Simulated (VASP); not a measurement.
Here is the system:

```
P
1.0
    1.62116    -4.55722     0.00000
    1.62116     4.55722     0.00000
    0.00000     0.00000     3.25128
P
4
Direct
  0.12136   0.87864   0.00047
  0.37864   0.62136   0.50047
  0.62136   0.37864   0.49953
  0.87864   0.12136   0.99953
```

These are PBEsol GGA, VASP's PBE PAW potentials (set 64) (plane waves; VASP) values and carry that method's errors. Run with 500 eV cut-off, 10×10×9 Γ-centred mesh, first-order Methfessel-Paxton smearing of 0.10 eV, potentials P.

Energy and stress use the plane-wave basis of the starting cell.

Task: The ions, cell shape and volume at an external pressure of 45.0 GPa are relaxed. What does this cell relax into?

Result: 
```
P
1.0
    1.58281    -4.43084     0.00000
    1.58281     4.43084     0.00000
    0.00000     0.00000     3.20153
P
4
Direct
  0.12346   0.87654   0.00004
  0.37654   0.62346   0.50004
  0.62346   0.37654   0.49996
  0.87654   0.12346   0.99996
```
Space group Fmmm (69), at a tolerance of 0.03 Å.

Task: How do energy and volume change from the first to the last step?

Result: The energy (σ→0) changes by +181.4 meV/atom and the volume by -6.5 %, in 11 ionic steps.

| step | E(σ→0) (eV) | max force (eV/Å) | pressure (GPa) | volume (Å³) |
|---|---|---|---|---|
| 1 | -21.6069 | 0.012 | 29.88 | 48.04 |
| 2 | -19.1661 | 1.221 | 81.35 | 40.58 |
| 3 | -20.9807 | 0.405 | 44.49 | 45.32 |
| 4 | -20.9588 | 0.417 | 44.96 | 45.24 |
| 5 | -20.8919 | 0.008 | 45.13 | 44.95 |
| 6 | -20.8879 | 0.017 | 45.13 | 44.93 |
| 7 | -20.8991 | 0.005 | 44.79 | 44.97 |
| 8 | -20.8969 | 0.005 | 44.87 | 44.96 |
| 9 | -20.8839 | 0.009 | 45.14 | 44.91 |
| 10 | -20.8766 | 0.014 | 45.30 | 44.89 |
| 11 | -20.8815 | 0.007 | 45.17 | 44.91 |

This is phosphorus in a hypothetical metallic structure, reached by compressing the black phosphorus cell with its symmetry kept. The puckered layers have already collapsed in the starting cell. Real phosphorus is simple cubic at this pressure. This run relaxes it under an external pressure of 45 GPa. Symmetry was kept, so distortions that lower it aren't found.
